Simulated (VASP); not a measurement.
## ZrCl2 (space group R3m): computed properties

Level of theory: r2SCAN meta-GGA, VASP's PBE PAW potentials (set 64) (plane waves; VASP 6.6.1).

```yaml
space_group: R3m (160)
cell: a = b = 3.4005 Å, c = 19.9938 Å, α = β = 90.00°, γ = 120.00°
volume_per_atom: 22.25 Å³/atom
band gap (over mesh and band path): 1.04 eV
smallest direct gap (over mesh and band path): 1.60 eV
density: 4.03 g/cm³
```

ZrCl₂ is modelled in the trigonal space group R3m, hexagonal axes (No. 160), Pearson symbol hR3. Conventional cell: a = 3.401 Å, b = 3.401 Å, c = 19.994 Å, α = 90.00°, β = 90.00°, γ = 120.00°. Zr on 3a is coordinated by 6 Cl at 2.606 Å (trigonal prismatic). Cl1 on 3a is surrounded by 3 Zr at 2.606 Å (trigonal pyramidal). Cl2 on 3a is coordinated by 3 Zr at 2.606 Å (trigonal pyramidal). (Neighbours: up to the widest gap in distance over summed covalent radii, below 1.35, at either atom; cation-cation and far metal-metal contacts left out.)
(The calculation used a cell of 3 atoms; values per cell refer to that cell.)

The structure comes from a computed database's ZrCl2 entry (R3m); how it stands against other phases isn't given here. It was relaxed first. Symmetry was kept, so distortions that lower it aren't found.
